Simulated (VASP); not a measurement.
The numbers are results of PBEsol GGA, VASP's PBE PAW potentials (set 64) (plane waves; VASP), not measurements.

A VASP calculation is set up with these files.

### INCAR
```
ALGO=Normal
EDIFF=1E-6
ENCUT=400
GGA=PS
ISIF=2
ISMEAR=-1
LASPH=.TRUE.
LCHARG=.FALSE.
LMAXMIX=4
LREAL=.FALSE.
LWAVE=.FALSE.
NELM=100
PREC=Accurate
SIGMA=0.01
SYSTEM=YN
```

### KPOINTS
```
Automatic mesh
0
Gamma
7 7 7
0 0 0
```

POSCAR:
```
YN
1
    0.0000000000     2.4400000000     2.4400000000
    2.4400000000     0.0000000000     2.4400000000
    2.4400000000     2.4400000000     0.0000000000
Y N
1 1
Direct
  0.0000000000   0.0000000000   0.0000000000
  0.5000000000   0.5000000000   0.5000000000
```

POTCAR, in this order: Y_sv N (PBE.64 set). Program: vasp_std.

The run wrote:

**OSZICAR**
```
       N       E                     dE             d eps       ncg     rms          rms(c)
DAV:   1     0.445753104850E+02    0.44575E+02   -0.72809E+03   488   0.108E+03
DAV:   2    -0.201273833979E+02   -0.64703E+02   -0.58503E+02   660   0.227E+02
DAV:   3    -0.224206831874E+02   -0.22933E+01   -0.22753E+01   608   0.386E+01
DAV:   4    -0.224812029810E+02   -0.60520E-01   -0.60494E-01   624   0.574E+00
DAV:   5    -0.224822983948E+02   -0.10954E-02   -0.10954E-02   588   0.726E-01    0.327E+01
DAV:   6    -0.193495020434E+02    0.31328E+01   -0.16170E+01   540   0.284E+01    0.334E+01
DAV:   7    -0.191610347537E+02    0.18847E+00   -0.11707E+00   568   0.823E+00    0.240E+01
DAV:   8    -0.191356851958E+02    0.25350E-01   -0.24356E-01   608   0.457E+00    0.710E+00
DAV:   9    -0.191266766010E+02    0.90086E-02   -0.24911E-02   552   0.154E+00    0.899E-01
DAV:  10    -0.191268681427E+02   -0.19154E-03   -0.11415E-03   620   0.300E-01    0.576E-01
DAV:  11    -0.191269909549E+02   -0.12281E-03   -0.23076E-04   544   0.181E-01    0.116E-01
DAV:  12    -0.191269866083E+02    0.43465E-05   -0.22137E-05   656   0.434E-02    0.303E-02
DAV:  13    -0.191269859388E+02    0.66956E-06   -0.21351E-06   472   0.133E-02
   1 F= -.19126986E+02 E0= -.19126986E+02  d E =-.344846E-06
```

### OUTCAR
```
------------------------ aborting loop because EDIFF is reached ----------------------------------------
  FORCE on cell =-STRESS in cart. coord.  units (eV):
  Direction    XX          YY          ZZ          XY          YZ          ZX
  --------------------------------------------------------------------------------------
  Total       -0.8782698     -0.8782698     -0.8782698     -0.0000000     -0.0000000      0.0000000
  in kB      -48.4327396    -48.4327396    -48.4327396     -0.0000000     -0.0000000      0.0000000
  external PRESSURE =     -48.4327396 kB  Pullay stress =       0.0000000 kB
  volume of cell :       29.05
      direct lattice vectors                 reciprocal lattice vectors
     0.000000000  2.440000000  2.440000000    -0.204918033  0.204918033  0.204918033
     2.440000000  0.000000000  2.440000000     0.204918033 -0.204918033  0.204918033
     2.440000000  2.440000000  0.000000000     0.204918033  0.204918033 -0.204918033
 POSITION                                       TOTAL-FORCE (eV/Angst)
 -----------------------------------------------------------------------------------
      0.00000      0.00000      0.00000        -0.000000      0.000000     -0.000000
      2.44000      2.44000      2.44000         0.000000     -0.000000      0.000000
 -----------------------------------------------------------------------------------
    total drift:                                0.000000     -0.000000     -0.000000
  FREE ENERGIE OF THE ION-ELECTRON SYSTEM (eV)
  ---------------------------------------------------
  free  energy   TOTEN  =       -19.1269859388 eV

  energy  without entropy=      -19.1269855939  energy(sigma->0) =      -19.12698577
```
(Selected blocks of OUTCAR.)

### OUTCAR
```
 val. band max:        4.0472702193   @ k =   0.0000   0.0000   0.0000

 cond. band min:       4.2399222751   @ k =   0.4286   0.4286   0.0000


 Fermi energy:         4.1401303202

 k-point     1 :       0.0000    0.0000    0.0000
  band No.  band energies     occupation
      1     -36.6287      2.00000
      2     -16.2915      2.00000
      3     -16.2915      2.00000
      4     -16.2915      2.00000
      5      -8.8421      2.00000
      6       4.0473      1.99981
      7       4.0473      1.99981
      8       4.0473      1.99981
      9       7.1426      0.00000
     10       7.1426      0.00000
     11       7.1426      0.00000
     12       8.1614      0.00000

 k-point     2 :       0.1429    0.0000    0.0000
  band No.  band energies     occupation
      1     -36.6054      2.00000
      2     -16.5430      2.00000
      3     -16.3081      2.00000
      4     -16.3081      2.00000
      5      -8.4873      2.00000
      6       2.9020      2.00000
      7       3.4126      2.00000
      8       3.4126      2.00000
      9       7.2839      0.00000
     10       7.6329      0.00000
     11       7.6329      0.00000
     12       9.2482      0.00000

 k-point     3 :       0.2857    0.0000    0.0000
  band No.  band energies     occupation
      1     -36.5526      2.00000
      2     -17.0499      2.00000
      3     -16.3450      2.00000
      4     -16.3450      2.00000
      5      -7.7188      2.00000
      6       1.1662      2.00000
      7       2.4284      2.00000
      8       2.4284      2.00000
      9       7.8937      0.00000
     10       8.8580      0.00000
     11       8.8580      0.00000
     12      10.9382      0.00000

 k-point     4 :       0.4286    0.0000    0.0000
  band No.  band energies     occupation
      1     -36.5097      2.00000
      2     -17.4131      2.00000
      3     -16.3742      2.00000
      4     -16.3742      2.00000
      5      -7.0992      2.00000
      6       0.0464      2.00000
...
```

At this cut-off the stress carries a Pulay error, which pulls relaxed volumes low.

The structure is a typed YN crystal (Fm-3m). The cell was not relaxed at this level. The run is one of a series of settings (KPOINTS 7×7×7 Γ-centred mesh against the base run), some of them coarse on purpose.
